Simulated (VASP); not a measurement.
OSZICAR of a VASP run on Tl (hcp):

OSZICAR:
```
       N       E                     dE             d eps       ncg     rms          rms(c)
DAV:   1     0.123928513422E+03    0.12393E+03   -0.14474E+04  2872   0.143E+03
DAV:   2    -0.223008353776E+01   -0.12616E+03   -0.12443E+03  2997   0.295E+02
DAV:   3    -0.421569559837E+01   -0.19856E+01   -0.19542E+01  3397   0.331E+01
DAV:   4    -0.422658463913E+01   -0.10889E-01   -0.10888E-01  3226   0.249E+00
DAV:   5    -0.422669030840E+01   -0.10567E-03   -0.10567E-03  3264   0.263E-01    0.469E+00
DAV:   6    -0.416599750080E+01    0.60693E-01   -0.10750E-01  3044   0.299E+00    0.315E+00
DAV:   7    -0.415446948462E+01    0.11528E-01   -0.59245E-02  3045   0.222E+00    0.737E-01
DAV:   8    -0.415310317134E+01    0.13663E-02   -0.73656E-03  2995   0.731E-01    0.472E-02
DAV:   9    -0.415310902156E+01   -0.58502E-05   -0.40924E-05  3381   0.607E-02    0.131E-02
DAV:  10    -0.415311394088E+01   -0.49193E-05   -0.76170E-06  3047   0.272E-02    0.358E-03
DAV:  11    -0.415311429114E+01   -0.35027E-06   -0.12366E-06  1610   0.963E-03
   1 F= -.98421208E+00 E0= -.98402538E+00  d E =-.984212E+00
```

Question: Which electronic solver shows in the log?

Answer: It is blocked Davidson (ALGO = Normal, or the opening steps of other solvers). The INCAR had ALGO = Normal.

Question: Can the final energy be trusted as converged?

Answer: Self-consistency was reached. It stopped with EDIFF = 1E-6, NELM = 100, NSW = 40 and EDIFFG = -0.02 after 1 ionic step (PBE GGA, plane waves, VASP's PBE PAW potentials (set 64)).

The compound is Tl in the hcp structure. This run is a relaxation under an external pressure of 10 GPa (PSTRESS = 100), so F in the last line is the enthalpy, with the PV term added, and lies well above the energy of the last electronic step.
